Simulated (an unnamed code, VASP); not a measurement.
# Si7Ge3 (amorphous Si0.7Ge0.3): VASP beside the unnamed code, part 2 of 2

One calculation is typed for both programs; each brings its own data sets. How far apart do they land? Of the first pair: The structure shown is the start of the unnamed-code relaxation below; VASP solves that cell, so the two are compared at the walk's first step.

VASP 6.6.1 and the unnamed code.

So far. Step 3 (VASP: single point, PBE, start cell, pair 1): The run ends at a pressure of 2.21 GPa, with forces up to 0.25 eV/Å. Step 6 (VASP: single point, PBE, relaxed atoms in a fixed cell …): The run ends at a pressure of 1.85 GPa, with forces up to 0.039 eV/Å.

## (8) the unnamed code: relaxation, PBE

Level of this step: the unnamed code beside VASP: Kohn-Sham DFT, plane waves, PBE (unnamed code).

The two programs are compared at the cell with which this relaxation starts, whose forces are those of its first step. The cell compared in this pair holds 2648.92 Å³, against 2494.62 Å³ for the pair before.

The structure compared here is the start of the unnamed-code relaxation; VASP solves that cell, so the two are compared at the walk's first step.

input.yaml

```yaml
crystal:
  lattice:
    - [13.87452, 0.16142, 0.00082]
    - [0.16142, 13.69783, 0.03691]
    - [0.00082, 0.03691, 13.93998]
  atoms:
    - { symbol: Si, position: [0.82861, 0.3082, 0.24821] }
    - { symbol: Si, position: [0.28517, 0.06436, 0.02591] }
    - { symbol: Si, position: [0.19661, 0.9321, 0.10319] }
    - { symbol: Si, position: [0.25888, 0.72451, 0.8539] }
    - { symbol: Si, position: [0.79138, 0.50276, 0.41954] }
    - { symbol: Si, position: [0.27744, 0.04316, 0.40944] }
    - { symbol: Si, position: [0.86355, 0.03176, 0.0968] }
    - { symbol: Si, position: [0.58924, 0.66264, 0.28476] }
    - { symbol: Si, position: [0.4008, 0.27277, 0.14257] }
    - { symbol: Si, position: [0.81401, 0.76339, 0.08284] }
    - { symbol: Si, position: [0.38242, 0.75422, 0.45464] }
    - { symbol: Si, position: [0.76575, 0.10817, 0.48609] }
    - { symbol: Si, position: [0.56325, 0.35461, 0.8675] }
    - { symbol: Si, position: [0.6636, 0.11794, 0.34906] }
    - { symbol: Si, position: [0.90047, 0.73519, 0.52041] }
    - { symbol: Si, position: [0.63652, 0.47671, 0.48374] }
    - { symbol: Si, position: [0.19185, 0.00447, 0.69084] }
    - { symbol: Si, position: [0.43098, 0.45897, 0.90545] }
    - { symbol: Si, position: [0.54378, 0.7689, 0.4147] }
    - { symbol: Si, position: [0.70298, 0.34076, 0.76269] }
    - { symbol: Si, position: [0.30444, 0.35049, 0.26429] }
    - { symbol: Si, position: [0.12898, 0.51469, 0.50036] }
    - { symbol: Si, position: [0.12253, 0.62283, 0.8516] }
    - { symbol: Si, position: [0.08544, 0.59734, 0.17249] }
    - { symbol: Si, position: [0.21528, 0.25106, 0.66303] }
    - { symbol: Si, position: [0.19057, 0.19764, 0.96028] }
    - { symbol: Si, position: [0.75685, 0.62548, 0.30133] }
    - { symbol: Si, position: [0.05931, 0.77843, 0.57412] }
    - { symbol: Si, position: [0.65812, 0.3653, 0.00984] }
    - { symbol: Si, position: [0.90305, 0.14823, 0.22693] }
[... 84 atom lines left out ...]
    - { symbol: Ge, position: [0.67678, 0.9852, 0.79594] }
    - { symbol: Ge, position: [0.88524, 0.43561, 0.12927] }
    - { symbol: Ge, position: [0.4191, 0.73927, 0.03448] }
    - { symbol: Ge, position: [0.75347, 0.1436, 0.99488] }
    - { symbol: Ge, position: [0.14478, 0.15617, 0.79532] }
    - { symbol: Ge, position: [0.95097, 0.98103, 0.75651] }
kpoints:
  mp_grid: { grid: [1, 1, 1] }
hamiltonian:
  xc: pbe
scf:
  occupations: { method: gaussian, width: 0.05 }
output:
  forces: true
  eigenvalues: true
  stress: true
relax:
  f_tol: 0.05
  max_steps: 70
```

On the command line:

```sh
> dft run input.yaml --threads 8 --pin off --max-ram 15872MiB --backend cpu --events-out ev --progress --plain --runs-dir out
```

Numbers of over 12 decimals in the logs are rounded to 6 here.

The log of the run:

```text
[...]
Crystal: 120 atoms, lattice volume = 2648.922 Å³
Basis set: ecut = 420 eV, 51745 PW (Γ), exchange–correlation on 192×192×192 points (8 copies of the dense FFT grid, shifted against one another)
Bands: 540, of which v1, the nominal top of the filled ones, is band 420 counted from 1 (419 counted from 0)
Symmetry: 1 space group operations
[...]
k-points: 1
[...]
- { symbol: Ge, position: [0.016942, 0.680062, 0.719806] }
    - { symbol: Ge, position: [0.013231, 0.905021, 0.240927] }
    - { symbol: Ge, position: [0.524208, 0.890368, 0.274322] }
    - { symbol: Ge, position: [0.580050, 0.255653, 0.119696] }
    - { symbol: Ge, position: [0.235086, 0.808943, 0.659936] }
    - { symbol: Ge, position: [0.829189, 0.451330, 0.820608] }
[...]
- { symbol: Ge, position: [0.419607, 0.738503, 0.033412] }
    - { symbol: Ge, position: [0.755038, 0.141640, 0.994861] }
    - { symbol: Ge, position: [0.145472, 0.157134, 0.795459] }
    - { symbol: Ge, position: [0.952165, 0.981270, 0.757254] }
```

It took 2.2 min on 8 threads of Intel Xeon Platinum 8259CL at 2.50GHz (Skylake/Cascade Lake), shared host; peak memory 3.9 GiB.

## (9) VASP: single point, PBE, start cell, pair 3

The same cell, functional, mesh and smearing now go to VASP, with its own data sets.

INCAR

```
SYSTEM = Si7Ge3
PREC = Accurate
ENCUT = 410
EDIFF = 1E-06
NELM = 120
ISMEAR = 0
SIGMA = 0.05
LREAL = Auto
ALGO = Normal
GGA = PE
NBANDS = 512
LORBIT = 11
LWAVE = .FALSE.
LCHARG = .FALSE.
ISIF = 2
LASPH = .TRUE.
GGA_COMPAT = .FALSE.
EFERMI = MIDGAP
NCORE = 4
```

POSCAR

```
Si7Ge3
1.0
   13.8745200000      0.1614200000      0.0008200000
    0.1614200000     13.6978300000      0.0369100000
    0.0008200000      0.0369100000     13.9399800000
Si Ge
84 36
Direct
    0.8286086053      0.3082009750      0.2482101727
    0.2851694715      0.0643614055      0.0259104089
    0.1966090155      0.9321005381      0.1031877341
    0.2588810023      0.7245084796      0.8538997982
    0.7913787198      0.5027636046      0.4195410657
    0.2774364308      0.0431603982      0.4094395725
    0.8635465614      0.0317592894      0.0968021228
    0.5892385915      0.6626432500      0.2847607143
    0.4008032537      0.2727687620      0.1425686010
    0.8140105855      0.7633869651      0.0828377012
    0.3824190577      0.7542208669      0.4546382509
    0.7657519769      0.1081668226      0.4860896247
    0.5632517609      0.3546080241      0.8675012124
    0.6636032228      0.1179381937      0.3490609561
    0.9004706858      0.7351921899      0.5204114834
    0.6365231191      0.4767103774      0.4837368971
    0.1918489377      0.0044702619      0.6908387018
    0.4309821447      0.4589712993      0.9054464902
    0.5437769836      0.7688967549      0.4146974475
    0.7029770466      0.3407601537      0.7626873282
    0.3044435255      0.3504862988      0.2642911903
    0.1289780640      0.5146882465      0.5003591895
    0.1225314342      0.6228277294      0.8516017206
    0.0854397970      0.5973385396      0.1724882083
    0.2152816973      0.2510599640      0.6630322888
    0.1905730834      0.1976366951      0.9602774867
    0.7568469438      0.6254792026      0.3013270427
    0.0593083330      0.7784324732      0.5741198642
    0.6581218937      0.3652989378      0.0098405562
    0.9030500763      0.1482317784      0.2269291824
[... 84 atom lines left out ...]
    0.6767813701      0.9851980805      0.7959395478
    0.8852398194      0.4356115750      0.1292681683
    0.4191019931      0.7392686176      0.0344813932
    0.7534677774      0.1436033502      0.9948781675
    0.1447789949      0.1561688667      0.7953180054
    0.9509678115      0.9810292619      0.7565082888
```

KPOINTS

```
Automatic mesh
0
Gamma
1 1 1
0 0 0
```

The projector-augmented-wave data sets are Si and Ge_d (PBE family, release 64).

On the command line:

```sh
> mpirun -np 16 vasp_gam
```

The log of the run:

```text
[... set-up lines as in an earlier step ...]
 entering main loop
       N       E                     dE             d eps       ncg     rms          rms(c)
DAV:   1     0.149817629947E+05    0.14982E+05   -0.26866E+05  1200   0.292E+03
DAV:   2     0.278719143565E+04   -0.12195E+05   -0.11793E+05  1024   0.800E+02
DAV:   3    -0.150336062667E+03   -0.29375E+04   -0.27592E+04  1176   0.242E+02
DAV:   4    -0.574496773989E+03   -0.42416E+03   -0.40539E+03  1280   0.954E+01
[...]
DAV:  17    -0.589111840692E+03   -0.32447E-05   -0.76318E-06  1080   0.211E-02    0.278E-03
DAV:  18    -0.589111842024E+03   -0.13317E-05   -0.35347E-06   896   0.625E-03    0.156E-03
DAV:  19    -0.589111842314E+03   -0.29003E-06   -0.15389E-06   800   0.636E-03
   1 F= -.58911184E+03 E0= -.58911176E+03  d E =-.163042E-03
```

Parts of OUTCAR (step 9):

```text
  FREE ENERGIE OF THE ION-ELECTRON SYSTEM (eV)
  ---------------------------------------------------
  free  energy   TOTEN  =      -589.1118423139 eV

  energy  without entropy=     -589.1116792719  energy(sigma->0) =     -589.11176079
```

The run ends at a pressure of -2.22 GPa, with forces up to 0.24 eV/Å.

## (10) Differences

Forces on 10 of the 120 atoms, those with the largest forces and the largest differences (eV/Å; atoms numbered as in POSCAR):

```
 atom         unnamed x, y, z            VASP x, y, z
  Si6   0.013, -0.082, -0.133   0.014, -0.082, -0.139
 Si12   0.046, -0.051, -0.221   0.048, -0.051, -0.228
 Si19  -0.150, -0.056, -0.024  -0.155, -0.057, -0.027
 Si26   -0.126, -0.079, 0.076   -0.131, -0.083, 0.077
 Si37    0.002, 0.147, -0.063    0.005, 0.149, -0.066
 Si54    -0.005, 0.058, 0.145    -0.004, 0.059, 0.149
 Si76    0.010, 0.152, -0.052    0.010, 0.158, -0.053
 Ge86   0.007, -0.068, -0.038   0.013, -0.074, -0.037
 Ge96    0.070, 0.010, -0.029    0.078, 0.010, -0.024
Ge120    0.002, -0.046, 0.044   -0.004, -0.050, 0.050
```

The forces differ by 2.6 meV/Å r.m.s., which is 4.9 % of the r.m.s. force of 0.054 eV/Å (both taken over all components).

## (11) What came out

```json
{"r.m.s. force difference (single point, PBE, start cell, pair 1)": "3.1 meV/Å", "difference in gap on the k mesh (single point, PBE, relaxed atoms in a fixed cell, pair 2)": "8.6e-4 eV", "r.m.s. force difference (single point, PBE, start cell, pair 3)": "2.6 meV/Å"}
```

What this shows: The r.m.s. force difference is 3.1 meV/Å (single point, PBE, start cell, pair 1), within the 12 meV/Å picked in this series as the mark of a large difference. 1 further pair of this series is not shown here. Such differences can come from data sets, numerical settings and the points named under the comparisons, not from the functional's error against experiment.

[Lines on the potential files, build, host, timing and source positions are cut from VASP's logs without a mark.]

[Logs are printed without paths, hosts, clocks, repeated set-up lines and the standing remarks that a program may print on its own settings, such as how far it seeks lower states.]

[Hosts, paths, dates, database ids (printed as entryN), source tags and the programs' standing remarks are cut or masked in the printed files.]

[VASP runs that did not converge can be left out without a line of their own.]
